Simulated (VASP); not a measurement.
These are LDA (Ceperley-Alder, Perdew-Zunger), VASP's LDA PAW potentials (set 64) (plane waves; VASP) values and carry that method's errors.

Input for VASP

### INCAR
```
# general
SYSTEM=BeCl2
PREC  =Accurate
ENCUT =300
LREAL =.FALSE.
LASPH =.TRUE.

# electronic loop
EDIFF =1E-6
NELM  =100
ALGO  =Normal

# smearing
ISMEAR=0
SIGMA =0.01

# ions
ISIF  =2

# output
LWAVE =.FALSE.
LCHARG=.FALSE.
```

### KPOINTS
```
kpoints
0
G
 6 6 6
0 0 0
```

File POSCAR:
```
BeCl2
1
   -2.6322500000     4.9321060000     2.5879180000
    2.6322500000    -4.9321060000     2.5879180000
    2.6322500000     4.9321060000    -2.5879180000
Be Cl
2 4
Direct
  0.2500000000   0.2500000000   0.0000000000
  0.7500000000   0.7500000000   0.0000000000
  0.6100600000   0.2949400000   0.9050000000
  0.3899400000   0.7050600000   0.0950000000
  0.8899400000   0.7949400000   0.6848800000
  0.1100600000   0.2050600000   0.3151200000
```

POTCAR, in this order: Be Cl (LDA.64 set). Program: vasp_std.

Output

### OSZICAR
```
       N       E                     dE             d eps       ncg     rms          rms(c)
DAV:   1     0.161081529064E+03    0.16108E+03   -0.10321E+04  1840   0.876E+02
DAV:   2    -0.146325538435E+02   -0.17571E+03   -0.16909E+03  2684   0.206E+02
DAV:   3    -0.263323411652E+02   -0.11700E+02   -0.11670E+02  2204   0.643E+01
DAV:   4    -0.265222062268E+02   -0.18987E+00   -0.18955E+00  2232   0.950E+00
DAV:   5    -0.265271018374E+02   -0.48956E-02   -0.48937E-02  2152   0.148E+00    0.112E+01
DAV:   6    -0.260032004723E+02    0.52390E+00   -0.10381E+00  2180   0.560E+00    0.531E+00
DAV:   7    -0.259230029753E+02    0.80197E-01   -0.55608E-01  2164   0.396E+00    0.220E+00
DAV:   8    -0.259214349021E+02    0.15681E-02   -0.28579E-02  2188   0.117E+00    0.119E+00
DAV:   9    -0.259205144790E+02    0.92042E-03   -0.38755E-03  2184   0.402E-01    0.269E-01
DAV:  10    -0.259203537203E+02    0.16076E-03   -0.13840E-03  2172   0.217E-01    0.406E-02
DAV:  11    -0.259203509516E+02    0.27688E-05   -0.59385E-05  2384   0.443E-02    0.269E-02
DAV:  12    -0.259203585468E+02   -0.75952E-05   -0.18444E-05  2184   0.246E-02    0.157E-02
DAV:  13    -0.259203586918E+02   -0.14503E-06   -0.16042E-06  1468   0.801E-03
   1 F= -.25920359E+02 E0= -.25920359E+02  d E =-.157657E-50
```

OUTCAR:
```
------------------------ aborting loop because EDIFF is reached ----------------------------------------
  FORCE on cell =-STRESS in cart. coord.  units (eV):
  Direction    XX          YY          ZZ          XY          YZ          ZX
  --------------------------------------------------------------------------------------
  Total       -0.5521124     -0.6116755     -0.7788016      0.0000000      0.0000000      0.0000000
  in kB       -6.5821539     -7.2922518     -9.2846893      0.0000000      0.0000000      0.0000000
  external PRESSURE =      -7.7196983 kB  Pullay stress =       0.0000000 kB
  volume of cell :      134.39
      direct lattice vectors                 reciprocal lattice vectors
    -2.632250000  4.932106000  2.587918000     0.000000000  0.101376572  0.193205503
     2.632250000 -4.932106000  2.587918000     0.189951562  0.000000000  0.193205503
     2.632250000  4.932106000 -2.587918000     0.189951562  0.101376572  0.000000000
 POSITION                                       TOTAL-FORCE (eV/Angst)
 -----------------------------------------------------------------------------------
      0.00000      0.00000      1.29396        -0.000000     -0.000000      0.000000
      0.00000      0.00000      3.88188        -0.000000     -0.000000      0.000000
      1.55271      6.01776     -0.00000        -0.076273      0.076234     -0.000000
      1.07954     -1.08566      2.58792         0.076273     -0.076234      0.000000
      1.55271      3.84645      2.58792        -0.076273     -0.076234      0.000000
      1.07954      1.08566      0.00000         0.076273      0.076234     -0.000000
 -----------------------------------------------------------------------------------
    total drift:                               -0.000000      0.000000     -0.000000
  FREE ENERGIE OF THE ION-ELECTRON SYSTEM (eV)
  ---------------------------------------------------
  free  energy   TOTEN  =       -25.9203586918 eV

  energy  without entropy=      -25.9203586918  energy(sigma->0) =      -25.92035869
```
(Selected blocks of OUTCAR.)

OUTCAR:
```
 val. band max:       -0.8314321018   @ k =  -0.3333   0.3333   0.1667

 cond. band min:       5.3728702522   @ k =   0.0000   0.0000   0.0000


 Fermi energy:        -0.7276004750

 k-point     1 :       0.0000    0.0000    0.0000
  band No.  band energies     occupation
      1     -15.1427      2.00000
      2     -14.1934      2.00000
      3     -13.9078      2.00000
      4     -13.8851      2.00000
      5      -4.7201      2.00000
      6      -4.5482      2.00000
      7      -4.3793      2.00000
      8      -3.4185      2.00000
      9      -3.1051      2.00000
     10      -2.7824      2.00000
     11      -2.6695      2.00000
     12      -2.5050      2.00000
     13      -1.4976      2.00000
     14      -1.1837      2.00000
     15      -1.1358      2.00000
     16      -1.1330      2.00000
     17       5.3729      0.00000
     18       5.4975      0.00000
     19       7.1351      0.00000
     20       7.5297      0.00000

 k-point     2 :       0.1667    0.0000    0.0000
  band No.  band energies     occupation
      1     -15.0797      2.00000
      2     -14.2548      2.00000
      3     -13.9164      2.00000
      4     -13.8957      2.00000
      5      -4.7205      2.00000
      6      -4.6831      2.00000
      7      -4.0445      2.00000
      8      -3.6602      2.00000
      9      -3.3829      2.00000
     10      -2.5615      2.00000
     11      -2.3346      2.00000
     12      -2.3186      2.00000
     13      -1.7937      2.00000
     14      -1.2940      2.00000
     15      -1.1790      2.00000
     16      -1.1591      2.00000
     17       5.7783      0.00000
     18       5.8355      0.00000
     19       6.9134      0.00000
     20       7.2589      0.00000

 k-point     3 :       0.3333    0.0000    0.0000
  band No.  band energies     occupation
      1     -14.9056      2.00000
      2     -14.4262      2.00000
      3     -13.9321      2.00000
      4     -13.9185      2.00000
      5      -4.7338      2.00000
...
```

At this cut-off the stress carries a Pulay error, which pulls relaxed volumes low.

The structure comes from a computed database's BeCl2 entry (Ibam), a phase known from measurement. The cell was not relaxed at this level, and its volume differs by -5.9 % from the start's.
